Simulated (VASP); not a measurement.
Calculation: vdW-DF2, VASP's PBE PAW potentials (set 64) (plane waves; VASP).

The input files of a VASP run:

### KPOINTS
```
Automatic
0
gamma
 9 9 6
0 0 0
```

### POSCAR
```
MnSb
11.6448760
  0.1832450556  -0.3173897542   0.0000000000
  0.1832450556   0.3173897542   0.0000000000
  0.0000000000   0.0000000000   0.5000000012
Mn Sb
2 2
direct
  0.0000000000   0.0000000000   0.5000000000
  0.0000000000   0.0000000000   0.0000000000
  0.3333330000   0.6666670000   0.2500000000
  0.6666670000   0.3333330000   0.7500000000
```

INCAR:
```
SYSTEM = MnSb
PREC = Accurate
ENCUT = 520
EDIFF = 1E-7
NELM = 100
ALGO = Normal
LREAL = .FALSE.
LASPH = .TRUE.
ISMEAR = -5
GGA = ML
ZAB_VDW = -1.8867
LUSE_VDW = .TRUE.
AGGAC = 0.0
LMAXMIX = 4
ISPIN = 2
MAGMOM = -3.4 -3.4 0.1 0.1
LORBIT = 11
LWAVE = .FALSE.
LCHARG = .TRUE.
NEDOS = 601
ISIF = 2
LEFG = .TRUE.
```

POTCAR, in this order: Mn_pv Sb (PBE.64 set). Program: vasp_std.

What VASP printed:

OSZICAR:
```
       N       E                     dE             d eps       ncg     rms          rms(c)
DAV:   1     0.304748714228E+03    0.30475E+03   -0.19301E+04  5584   0.141E+03
DAV:   2     0.233326294399E+01   -0.30242E+03   -0.29248E+03  4984   0.375E+02
DAV:   3    -0.139238902064E+02   -0.16257E+02   -0.15642E+02  6027   0.915E+01
DAV:   4    -0.143249137736E+02   -0.40102E+00   -0.39951E+00  5238   0.132E+01
DAV:   5    -0.143325417030E+02   -0.76279E-02   -0.76336E-02  5663   0.225E+00    0.126E+01
DAV:   6    -0.164113840674E+02   -0.20788E+01   -0.30291E+01  5167   0.517E+01    0.211E+01
DAV:   7    -0.129014699039E+02    0.35099E+01   -0.13294E+01  4951   0.383E+01    0.548E+00
DAV:   8    -0.130254094332E+02   -0.12394E+00   -0.73489E-01  4987   0.460E+00    0.265E+00
DAV:   9    -0.130172603617E+02    0.81491E-02   -0.16730E-01  5100   0.350E+00    0.106E+00
DAV:  10    -0.130219703093E+02   -0.47099E-02   -0.16967E-02  5140   0.840E-01    0.690E-01
DAV:  11    -0.130232816610E+02   -0.13114E-02   -0.15643E-03  5380   0.313E-01    0.370E-01
DAV:  12    -0.130240674539E+02   -0.78579E-03   -0.13303E-03  5358   0.318E-01    0.141E-01
DAV:  13    -0.130241919715E+02   -0.12452E-03   -0.24574E-04  5251   0.123E-01    0.848E-02
DAV:  14    -0.130242118961E+02   -0.19925E-04   -0.11139E-04  4934   0.960E-02    0.240E-02
DAV:  15    -0.130242060466E+02    0.58495E-05   -0.60156E-06  4958   0.190E-02    0.759E-03
DAV:  16    -0.130242053531E+02    0.69345E-06   -0.61528E-07  5074   0.562E-03    0.215E-03
DAV:  17    -0.130242051699E+02    0.18321E-06   -0.24947E-07  4270   0.384E-03    0.177E-03
DAV:  18    -0.130242041299E+02    0.10400E-05   -0.72281E-08  2492   0.231E-03    0.747E-04
DAV:  19    -0.130242042588E+02   -0.12893E-06   -0.86788E-09  2452   0.930E-04    0.240E-04
DAV:  20    -0.130242043687E+02   -0.10988E-06   -0.19154E-09  2450   0.396E-04    0.603E-05
DAV:  21    -0.130242043515E+02    0.17233E-07   -0.40435E-10  2436   0.169E-04
   1 F= -.13024204E+02 E0= -.13024204E+02  d E =0.000000E+00  mag=    -6.7396
```

OUTCAR:
```
------------------------ aborting loop because EDIFF is reached ----------------------------------------
  FORCE on cell =-STRESS in cart. coord.  units (eV):
  Direction    XX          YY          ZZ          XY          YZ          ZX
  --------------------------------------------------------------------------------------
  Total       -0.2261591     -0.2261591     -0.2346591      0.0000000      0.0000000      0.0000000
  in kB       -3.9454344     -3.9454346     -4.0937207      0.0000000      0.0000000      0.0000000
  external PRESSURE =      -3.9948632 kB  Pullay stress =       0.0000000 kB
  volume of cell :       91.84
      direct lattice vectors                 reciprocal lattice vectors
     2.133865950 -3.695964332  0.000000000     0.234316500 -0.135282691  0.000000000
     2.133865950  3.695964332  0.000000000     0.234316500  0.135282691  0.000000000
     0.000000000  0.000000000  5.822438015     0.000000000  0.000000000  0.171749360
 POSITION                                       TOTAL-FORCE (eV/Angst)
 -----------------------------------------------------------------------------------
      0.00000      0.00000      2.91122         0.000000      0.000000     -0.000000
      0.00000      0.00000      0.00000         0.000000      0.000000     -0.000000
      2.13387      1.23199      1.45561        -0.000000     -0.000000      0.000000
      2.13387     -1.23199      4.36683        -0.000000      0.000000      0.000000
 -----------------------------------------------------------------------------------
    total drift:                                0.000000     -0.000000      0.000000
  FREE ENERGIE OF THE ION-ELECTRON SYSTEM (eV)
  ---------------------------------------------------
  free  energy   TOTEN  =       -13.0242043515 eV

  energy  without entropy=      -13.0242043515  energy(sigma->0) =      -13.02420435

 total charge

# of ion       s       p       d       tot
------------------------------------------
    1        0.276   6.183   5.076  11.535
    2        0.276   6.183   5.076  11.535
    3        1.192   1.268   0.033   2.493
    4        1.192   1.268   0.033   2.493
--------------------------------------------------
tot          2.934  14.904  10.216  28.054

 magnetization (x)

# of ion       s       p       d       tot
------------------------------------------
    1       -0.041  -0.020  -3.339  -3.399
    2       -0.041  -0.020  -3.339  -3.399
    3       -0.019   0.142  -0.005   0.117
    4       -0.019   0.142  -0.005   0.117
--------------------------------------------------
tot         -0.121   0.244  -6.688  -6.564

 Electric field gradients after diagonalization (V/A^2)
 (convention: |V_zz| > |V_xx| > |V_yy|)
----------------------------------------------------------------------
 ion       V_xx      V_yy      V_zz     asymmetry (V_yy - V_xx)/ V_zz
----------------------------------------------------------------------
   1      22.550    22.536   -45.086       0.000
   2      22.550    22.536   -45.086       0.000
   3     -17.231   -17.230    34.461       0.000
   4     -17.231   -17.230    34.461       0.000
```
(Selected blocks of OUTCAR.)

**OUTCAR**
```
 val. band max:        7.2283148259   @ k =   0.4444  -0.0000   0.5000

 cond. band min:       7.0152410162   @ k =   0.2222  -0.0000   0.3333


 Fermi energy:         7.0059045201

 spin component 1

 k-point     1 :       0.0000    0.0000    0.0000
  band No.  band energies     occupation
      1     -39.3835      1.00000
      2     -39.3835      1.00000
      3     -39.3753      1.00000
      4     -39.3753      1.00000
      5     -39.3079      1.00000
      6     -39.2218      1.00000
      7      -4.0801      1.00000
      8      -1.5580      1.00000
      9       2.3644      1.00000
     10       4.6731      1.00000
     11       4.6731      1.00000
     12       6.1089      1.00000
     13       7.0942      0.96515
     14       7.0942      0.95960
     15       7.2530     -0.22816
     16       7.2530      0.00000
     17       7.4275      0.00000
     18       7.4275      0.00000
     19       8.3797      0.00000
     20       8.3797      0.00000
     21       9.2327      0.00000
     22       9.2552      0.00000
     23      10.2673      0.00000
     24      10.3995      0.00000
     25      10.3995      0.00000

 k-point     2 :       0.1111   -0.0000    0.0000
  band No.  band energies     occupation
      1     -39.3837      1.00000
      2     -39.3836      1.00000
      3     -39.3754      1.00000
      4     -39.3753      1.00000
      5     -39.3079      1.00000
      6     -39.2218      1.00000
      7      -3.9680      1.00000
      8      -1.5558      1.00000
      9       2.5048      1.00000
     10       4.5565      1.00000
     11       4.6866      1.00000
     12       5.7711      1.00000
     13       6.6014      1.00082
     14       6.6333      1.00088
     15       6.9730      0.74498
     16       7.2911      0.00000
     17       7.5369      0.00000
     18       7.7388      0.00000
     19       8.3643      0.00000
     20       8.3826      0.00000
     21       9.2015      0.00000
...
```

For a metal the tetrahedron method with Blöchl corrections gives inexact stress and forces. Unless said otherwise, spin-orbit coupling is left out, though it shifts the bands of the heavy elements here.

The compound is MnSb in the NiAs type structure. It was relaxed first, which changed the volume by +7 %.
